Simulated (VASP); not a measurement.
The cell holds one HfN (rock salt) (110) slab, with vacuum along c, ions free to move until forces fall under 0.03 eV/Å, no reconstruction beyond this cell, dipole correction on.

Consider the following.

```xyz
12
Lattice="3.2063 0.0000 0.0000 0.0000 4.5344 0.0000 0.0000 0.0000 24.6666" Properties=species:S:1:pos:R:3 pbc="T T T"
Hf     0.0000     0.0000     8.4100
Hf     1.6031     2.2672     9.8371
Hf     0.0000     0.0000    11.5027
Hf     1.6031     2.2672    13.1639
Hf     0.0000     0.0000    14.8295
Hf     1.6031     2.2672    16.2566
N      1.6031     0.0000     9.9007
N      0.0000     2.2672     8.4056
N      1.6031     0.0000    13.1299
N      0.0000     2.2672    11.5368
N      1.6031     0.0000    16.2611
N      0.0000     2.2672    14.7659
```

Method: PBE GGA, VASP's PBE PAW potentials (set 64) (plane waves; VASP). Run with 450 eV cut-off, 9×6×1 Γ-centred mesh, first-order Methfessel-Paxton smearing of 0.10 eV, potentials Hf_pv N.

Slab and bulk use different k-meshes, so the surface energy is good to a few per cent at best. Unless said otherwise, spin-orbit coupling is left out, though it shifts the bands of the heavy elements here.

Predict its surface energy, work function, band gap (on the k-mesh).

```json
{
  "surface_energy": "2.61 J/m^2",
  "work_function": "3.51 eV",
  "band gap (on the k-mesh)": "none (metal, semimetal or under 0.01 eV)"
}
```

The cell is a thin slab with vacuum, built from HfN (rock salt): (110) face.
